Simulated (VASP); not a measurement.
# A VASP study of BaSn5 (PBEsol): structure first, properties next, part 4 of 6

Aim: relax BaSn5 with PBEsol, compute its properties on that cell and hold them against experiment. The start is a computed cell from the Materials Project.

VASP 6.6.1, plane waves and PAW; the level of theory is named at each step.

Still holding for the runs below: The k-mesh is coarse for a metal.

So far. Step 5 (Bands along the symmetry lines (PBEsol)): There is no gap at this level. Step 6 (Total and projected DOS (PBEsol)): The finer mesh and the other smearing move the Fermi level by +0.08 eV from the 6×6×4 run, one measure of the sampling error in the zero of the bands above. Of the states within 0.3 eV of the Fermi level, the largest shares in the PAW spheres are Sn p 36 % and Sn s 8 %. The relaxed cell has a = 5.361, c = 7.060 Å (conventional setting).

## Step 7: Zone-centre phonons (PBEsol)

Level of this step: PBEsol; plane waves and PAW (Ba_sv, Sn_d) (VASP).

Zone-centre modes test whether the atoms sit at a minimum within this cell. IBRION = 8 takes the force constants from linear response, which needs tightly converged orbitals.

INCAR

```
SYSTEM = BaSn5
PREC = Accurate
ENCUT = 400
EDIFF = 1E-08
NELM = 100
ISMEAR = 1
SIGMA = 0.2
LREAL = .FALSE.
ALGO = Normal
GGA = PS
NBANDS = 49
LORBIT = 11
LWAVE = .FALSE.
LCHARG = .FALSE.
KPAR = 4
IBRION = 8
ISIF = 2
```

POSCAR

```
BaSn5
1.0
    5.3605426925      0.0000000000      0.0000000000
   -2.6802713462      4.6423661498      0.0000000000
    0.0000000000      0.0000000000      7.0599837951
Ba Sn
1 5
Direct
    0.0000000000      0.0000000000      0.5000000000
    0.6666666700      0.3333333300      0.7927131613
    0.0000000000      0.0000000000      0.0000000000
    0.6666666700      0.3333333300      0.2072868387
    0.3333333300      0.6666666700      0.2072868387
    0.3333333300      0.6666666700      0.7927131613
```

KPOINTS

```
Automatic mesh
0
Gamma
7 7 5
0 0 0
```

The projector-augmented-wave data sets are Ba_sv and Sn_d (PBE family, release 64).

Run with:

```bash
mpirun -np 4 vasp_std
```

Output:

```text
[... set-up lines as in an earlier step ...]
 entering main loop
       N       E                     dE             d eps       ncg     rms          rms(c)
DAV:   1     0.838279939532E+03    0.83828E+03   -0.32953E+04  2464   0.204E+03
DAV:   2     0.102403234792E+03   -0.73588E+03   -0.71634E+03  2384   0.572E+02
DAV:   3    -0.184133816388E+02   -0.12082E+03   -0.11735E+03  2842   0.205E+02
DAV:   4    -0.253897292501E+02   -0.69763E+01   -0.69033E+01  2956   0.527E+01
DAV:   5    -0.257289418852E+02   -0.33921E+00   -0.33862E+00  3599   0.982E+00    0.544E+00
DAV:   6    -0.255533173357E+02    0.17562E+00   -0.29823E-01  3167   0.511E+00    0.295E+00
DAV:   7    -0.255092860537E+02    0.44031E-01   -0.19884E-01  2919   0.347E+00    0.453E-01
DAV:   8    -0.255062644500E+02    0.30216E-02   -0.28136E-02  2823   0.133E+00    0.189E-01
DAV:   9    -0.255063961952E+02   -0.13175E-03   -0.18487E-03  3623   0.292E-01    0.613E-02
DAV:  10    -0.255064031712E+02   -0.69760E-05   -0.24882E-04  3095   0.130E-01    0.199E-02
DAV:  11    -0.255064071552E+02   -0.39840E-05   -0.17847E-05  2670   0.275E-02    0.595E-03
DAV:  12    -0.255064063029E+02    0.85235E-06   -0.18970E-06  3061   0.108E-02    0.197E-03
DAV:  13    -0.255064062077E+02    0.95199E-07   -0.24171E-07  3312   0.307E-03    0.603E-04
DAV:  14    -0.255064062116E+02   -0.39399E-08   -0.39838E-08  2588   0.243E-03
   1 F= -.25506406E+02 E0= -.25509225E+02  d E =0.845706E-02
 Linear response reoptimize wavefunctions to high precision
DAV:   1    -0.255064061354E+02    0.76187E-07   -0.57336E-09  1691   0.612E-04
DAV:   2    -0.255064061355E+02   -0.90949E-10   -0.12975E-09  1487   0.284E-04
DAV:   3    -0.255064061357E+02   -0.13461E-09   -0.41046E-10  1431   0.153E-04
 Linear response DOF=           6
 Linear response progress:
  Degree of freedom:   1/  6
       N       E                     dE             d eps       ncg     rms          rms(c)
RMM:   1    -0.203480839715E+00   -0.20348E+00    0.25619E-01  8568   0.109E+00
RMM:   2    -0.211351079402E+00   -0.78702E-02   -0.46449E-02  7421   0.319E-01    0.745E-02
RMM:   3    -0.210926745264E+00    0.42433E-03   -0.53860E-03  8450   0.116E-01    0.608E-02
RMM:   4    -0.211139904782E+00   -0.21316E-03   -0.44631E-04  8863   0.545E-02    0.163E-02
RMM:   5    -0.211242385119E+00   -0.10248E-03   -0.67626E-05  9098   0.182E-02    0.783E-03
RMM:   6    -0.211316511402E+00   -0.74126E-04   -0.88576E-06  9167   0.646E-03    0.107E-03
RMM:   7    -0.211315452159E+00    0.10592E-05   -0.23656E-06  9373   0.289E-03    0.777E-04
RMM:   8    -0.211321458467E+00   -0.60063E-05   -0.62338E-07  9050   0.131E-03    0.136E-04
RMM:   9    -0.211322111597E+00   -0.65313E-06   -0.21356E-07  9742   0.642E-04    0.565E-05
RMM:  10    -0.211321616643E+00    0.49495E-06   -0.91392E-08  9637   0.381E-04    0.491E-05
RMM:  11    -0.211321684153E+00   -0.67510E-07   -0.76344E-08  9828   0.269E-04    0.415E-05
RMM:  12    -0.211321872537E+00   -0.18838E-06   -0.56243E-08  9634   0.226E-04    0.752E-06
RMM:  13    -0.211321919094E+00   -0.46557E-07   -0.70899E-08  9309   0.201E-04    0.157E-06
RMM:  14    -0.211321928127E+00   -0.90334E-08   -0.54369E-08  8860   0.190E-04    0.712E-07
 first order change of Fermi-energy  -0.10549E-03
 force on displaced ion       1 direction 1 :  -1.908   0.000  -0.000
 Linear response progress:
  Degree of freedom:   2/  6
       N       E                     dE             d eps       ncg     rms          rms(c)
RMM:   1    -0.216044257600E+00   -0.21604E+00    0.35463E-01  3606   0.159E+00
RMM:   2    -0.222429344664E+00   -0.63851E-02   -0.52492E-02  3575   0.672E-01    0.720E-02
RMM:   3    -0.221873287885E+00    0.55606E-03   -0.67977E-03  3769   0.264E-01    0.591E-02
RMM:   4    -0.221801916879E+00    0.71371E-04   -0.82188E-04  4114   0.993E-02    0.309E-02
RMM:   5    -0.221908804078E+00   -0.10689E-03   -0.12158E-04  4016   0.414E-02    0.724E-03
RMM:   6    -0.221948472124E+00   -0.39668E-04   -0.30207E-05  4522   0.169E-02    0.390E-03
RMM:   7    -0.221972381752E+00   -0.23910E-04   -0.96711E-06  4371   0.599E-03    0.115E-03
RMM:   8    -0.221980653690E+00   -0.82719E-05   -0.30382E-06  4766   0.262E-03    0.174E-04
RMM:   9    -0.221979944920E+00    0.70877E-06   -0.88479E-07  4309   0.141E-03    0.742E-05
RMM:  10    -0.221979845116E+00    0.99804E-07   -0.30680E-07  4705   0.599E-04    0.308E-05
RMM:  11    -0.221979539064E+00    0.30605E-06   -0.17425E-07  4712   0.338E-04    0.186E-05
RMM:  12    -0.221979616330E+00   -0.77266E-07   -0.86006E-08  4730   0.247E-04    0.503E-06
RMM:  13    -0.221979617337E+00   -0.10074E-08   -0.12942E-07  4597   0.209E-04    0.452E-06
RMM:  14    -0.221979643603E+00   -0.26266E-07   -0.83528E-08  4734   0.188E-04    0.154E-06
RMM:  15    -0.221979659137E+00   -0.15534E-07   -0.10637E-07  4607   0.179E-04    0.609E-07
RMM:  16    -0.221979657473E+00    0.16647E-08   -0.11329E-07  4118   0.174E-04    0.598E-07
RMM:  17    -0.221979660088E+00   -0.26150E-08   -0.13321E-07  3912   0.172E-04    0.512E-07
RMM:  18    -0.221979664753E+00   -0.46656E-08   -0.12461E-07  3960   0.172E-04    0.191E-07
RMM:  19    -0.221979663697E+00    0.10560E-08   -0.13058E-07  3767   0.171E-04    0.238E-07
RMM:  20    -0.221979663322E+00    0.37513E-09   -0.14447E-07  3751   0.171E-04    0.227E-07
RMM:  21    -0.221979663401E+00   -0.79479E-10   -0.12832E-07  3756   0.171E-04    0.332E-07
RMM:  22    -0.221979663680E+00   -0.27816E-09   -0.11759E-07  3780   0.170E-04    0.456E-07
RMM:  23    -0.221979663662E+00    0.17818E-10   -0.12821E-07  3802   0.170E-04    0.328E-07
RMM:  24    -0.221979663845E+00   -0.18302E-09   -0.12633E-07  3813   0.170E-04    0.326E-07
RMM:  25    -0.221979663683E+00    0.16216E-09   -0.13149E-07  3831   0.170E-04    0.453E-07
RMM:  26    -0.221979663157E+00    0.52521E-09   -0.13728E-07  3854   0.170E-04    0.534E-07
RMM:  27    -0.221979663373E+00   -0.21552E-09   -0.13236E-07  3877   0.170E-04    0.528E-07
RMM:  28    -0.221979663200E+00    0.17257E-09   -0.12432E-07  3891   0.170E-04    0.543E-07
 first order change of Fermi-energy   0.12927E-03
 force on displaced ion       1 direction 3 :  -0.000   0.000  -5.610
 Linear response progress:
  Degree of freedom:   3/  6
       N       E                     dE             d eps       ncg     rms          rms(c)
RMM:   1    -0.216746484663E+00   -0.21675E+00    0.48581E-01 15788   0.639E+00
RMM:   2    -0.223253702109E+00   -0.65072E-02   -0.20449E-02 20619   0.723E-01    0.456E-02
RMM:   3    -0.223493359374E+00   -0.23966E-03   -0.13322E-03 21679   0.198E-01    0.185E-02
RMM:   4    -0.223485281567E+00    0.80778E-05   -0.12756E-04 23166   0.656E-02    0.120E-02
RMM:   5    -0.223485327285E+00   -0.45718E-07   -0.46569E-06 22562   0.221E-02    0.183E-03
RMM:   6    -0.223480872107E+00    0.44552E-05    0.10087E-06 23875   0.816E-03    0.130E-03
RMM:   7    -0.223473386390E+00    0.74857E-05    0.51803E-06 23451   0.325E-03    0.481E-04
RMM:   8    -0.223469948238E+00    0.34382E-05    0.24250E-06 24615   0.163E-03    0.198E-04
RMM:   9    -0.223467915690E+00    0.20325E-05    0.13855E-06 23514   0.925E-04    0.334E-05
RMM:  10    -0.223467610766E+00    0.30492E-06    0.75562E-07 25537   0.606E-04    0.320E-05
RMM:  11    -0.223466977681E+00    0.63308E-06    0.51130E-07 23349   0.462E-04    0.193E-05
RMM:  12    -0.223467122063E+00   -0.14438E-06    0.24673E-07 25753   0.371E-04    0.109E-05
RMM:  13    -0.223466950457E+00    0.17161E-06    0.21712E-07 24859   0.328E-04    0.390E-06
RMM:  14    -0.223466885512E+00    0.64945E-07    0.45852E-08 26609   0.295E-04    0.237E-06
RMM:  15    -0.223466870646E+00    0.14866E-07    0.59776E-08 26894   0.280E-04    0.263E-06
RMM:  16    -0.223466816289E+00    0.54357E-07    0.17283E-08 27148   0.268E-04    0.570E-07
RMM:  17    -0.223466806031E+00    0.10258E-07   -0.14679E-09 27678   0.263E-04    0.451E-07
RMM:  18    -0.223466795695E+00    0.10336E-07   -0.40946E-08 28552   0.258E-04    0.262E-07
RMM:  19    -0.223466784487E+00    0.11208E-07   -0.17121E-08 28367   0.256E-04    0.155E-07
RMM:  20    -0.223466783000E+00    0.14876E-08    0.59712E-09 28868   0.254E-04    0.155E-07
 first order change of Fermi-energy  -0.27945E-05
 force on displaced ion       2 direction 1 :  -3.742   0.000   0.000
 Linear response progress:
  Degree of freedom:   4/  6
       N       E                     dE             d eps       ncg     rms          rms(c)
RMM:   1    -0.220517297135E+00   -0.22052E+00    0.52575E-01  4100   0.654E+00
RMM:   2    -0.227341727968E+00   -0.68244E-02   -0.20097E-02  5365   0.726E-01    0.601E-02
RMM:   3    -0.227557059725E+00   -0.21533E-03   -0.14222E-03  5594   0.197E-01    0.260E-02
RMM:   4    -0.227536660354E+00    0.20399E-04   -0.13388E-04  6059   0.689E-02    0.136E-02
RMM:   5    -0.227537801275E+00   -0.11409E-05   -0.19914E-05  5694   0.228E-02    0.336E-03
RMM:   6    -0.227534719742E+00    0.30815E-05   -0.50891E-06  6297   0.101E-02    0.159E-03
RMM:   7    -0.227530651202E+00    0.40685E-05   -0.11463E-06  5636   0.352E-03    0.601E-04
RMM:   8    -0.227526773068E+00    0.38781E-05   -0.13256E-07  6390   0.189E-03    0.156E-04
RMM:   9    -0.227525434365E+00    0.13387E-05    0.55270E-07  6096   0.104E-03    0.822E-05
RMM:  10    -0.227524570245E+00    0.86412E-06    0.63761E-07  6515   0.659E-04    0.390E-05
RMM:  11    -0.227524474142E+00    0.96103E-07    0.42526E-07  6220   0.509E-04    0.221E-05
RMM:  12    -0.227524188686E+00    0.28546E-06    0.37221E-07  6315   0.405E-04    0.647E-06
RMM:  13    -0.227524288330E+00   -0.99645E-07    0.20392E-07  6412   0.355E-04    0.129E-05
RMM:  14    -0.227524215923E+00    0.72407E-07    0.17895E-07  6831   0.317E-04    0.101E-05
RMM:  15    -0.227524106763E+00    0.10916E-06    0.82222E-08  6643   0.301E-04    0.358E-06
RMM:  16    -0.227524050314E+00    0.56449E-07    0.56272E-08  6943   0.286E-04    0.135E-06
RMM:  17    -0.227524029476E+00    0.20838E-07   -0.15632E-09  6993   0.278E-04    0.739E-07
RMM:  18    -0.227524009400E+00    0.20076E-07    0.30193E-09  7064   0.273E-04    0.369E-07
RMM:  19    -0.227524015566E+00   -0.61659E-08   -0.22054E-08  6920   0.270E-04    0.727E-07
 first order change of Fermi-energy   0.28901E+00
 force on displaced ion       2 direction 3 :   0.000  -0.000  -4.475
 Linear response progress:
  Degree of freedom:   5/  6
       N       E                     dE             d eps       ncg     rms          rms(c)
RMM:   1    -0.217697836925E+00   -0.21770E+00    0.41224E-01  6260   0.556E+00
RMM:   2    -0.223059278330E+00   -0.53614E-02   -0.19650E-02  7955   0.621E-01    0.406E-02
RMM:   3    -0.223233460246E+00   -0.17418E-03   -0.12518E-03  8061   0.167E-01    0.152E-02
RMM:   4    -0.223187869564E+00    0.45591E-04   -0.14268E-04  8848   0.595E-02    0.116E-02
RMM:   5    -0.223173517450E+00    0.14352E-04   -0.13364E-05  8317   0.166E-02    0.265E-03
RMM:   6    -0.223164157062E+00    0.93604E-05   -0.24557E-06  9001   0.668E-03    0.953E-04
RMM:   7    -0.223162559009E+00    0.15981E-05   -0.18389E-08  9013   0.226E-03    0.709E-04
RMM:   8    -0.223156582595E+00    0.59764E-05    0.18670E-07  8919   0.116E-03    0.124E-04
RMM:   9    -0.223156950197E+00   -0.36760E-06    0.21764E-07  9017   0.637E-04    0.959E-05
RMM:  10    -0.223156680202E+00    0.27000E-06    0.14424E-07  9528   0.415E-04    0.189E-05
RMM:  11    -0.223156740355E+00   -0.60153E-07    0.19821E-07  9223   0.325E-04    0.757E-06
RMM:  12    -0.223156734065E+00    0.62904E-08    0.11760E-07  9483   0.266E-04    0.611E-06
RMM:  13    -0.223156717765E+00    0.16300E-07    0.93595E-08  9799   0.239E-04    0.481E-06
RMM:  14    -0.223156680731E+00    0.37034E-07    0.88929E-08  9738   0.218E-04    0.275E-06
RMM:  15    -0.223156679656E+00    0.10747E-08    0.50005E-09  9491   0.207E-04    0.337E-06
 first order change of Fermi-energy  -0.77723E-04
 force on displaced ion       3 direction 1 :  -2.134  -0.000   0.000
 Linear response progress:
  Degree of freedom:   6/  6
       N       E                     dE             d eps       ncg     rms          rms(c)
RMM:   1    -0.221945593908E+00   -0.22195E+00    0.47701E-01  3155   0.579E+00
RMM:   2    -0.227577838064E+00   -0.56322E-02   -0.17014E-02  3877   0.616E-01    0.441E-02
RMM:   3    -0.227750762210E+00   -0.17292E-03   -0.15426E-03  4191   0.169E-01    0.196E-02
RMM:   4    -0.227704315703E+00    0.46447E-04   -0.11637E-04  4432   0.515E-02    0.107E-02
RMM:   5    -0.227697160962E+00    0.71547E-05   -0.18323E-05  4258   0.158E-02    0.246E-03
RMM:   6    -0.227695272200E+00    0.18888E-05   -0.34458E-06  4586   0.605E-03    0.106E-03
RMM:   7    -0.227694326223E+00    0.94598E-06   -0.93082E-07  4148   0.218E-03    0.235E-04
RMM:   8    -0.227693015829E+00    0.13104E-05   -0.13925E-07  4601   0.105E-03    0.172E-04
RMM:   9    -0.227691715484E+00    0.13003E-05    0.37964E-08  4262   0.552E-04    0.586E-05
RMM:  10    -0.227691681150E+00    0.34334E-07   -0.22067E-08  4533   0.353E-04    0.189E-05
RMM:  11    -0.227691624159E+00    0.56991E-07    0.42675E-08  4618   0.273E-04    0.113E-05
RMM:  12    -0.227691577456E+00    0.46703E-07    0.27306E-08  4673   0.228E-04    0.433E-06
RMM:  13    -0.227691590352E+00   -0.12896E-07    0.21788E-08  4838   0.211E-04    0.335E-06
RMM:  14    -0.227691573650E+00    0.16703E-07    0.67114E-09  4774   0.199E-04    0.148E-06
RMM:  15    -0.227691560379E+00    0.13271E-07    0.15669E-08  4829   0.194E-04    0.303E-07
RMM:  16    -0.227691562388E+00   -0.20091E-08   -0.16308E-08  4675   0.190E-04    0.522E-07
 first order change of Fermi-energy   0.33431E-04
 force on displaced ion       3 direction 3 :   0.000   0.000  -3.961
 Linear response finished
```

Run time: 7.9 min. Hardware: 4 MPI ranks of Intel Xeon 6975P-C (Granite Rapids), shared host; peak memory 5.2 GiB.

[end of part 4 of 6]

[Lines on the potential files, build, host, timing and source positions are cut from VASP's logs without a mark.]

[Logs are printed without paths, hosts, clocks, repeated set-up lines and the standing remarks that a program may print on its own settings, such as how far it seeks lower states.]

[Hosts, paths, dates, database ids (printed as entryN), source tags and the programs' standing remarks are cut or masked in the printed files.]

[A measured line is paired with the nearest computed mode of its activity, which favours agreement.]

[In band tables of VASP the shares of atoms and orbitals are scaled to a sum of 1 inside the atoms' spheres.]
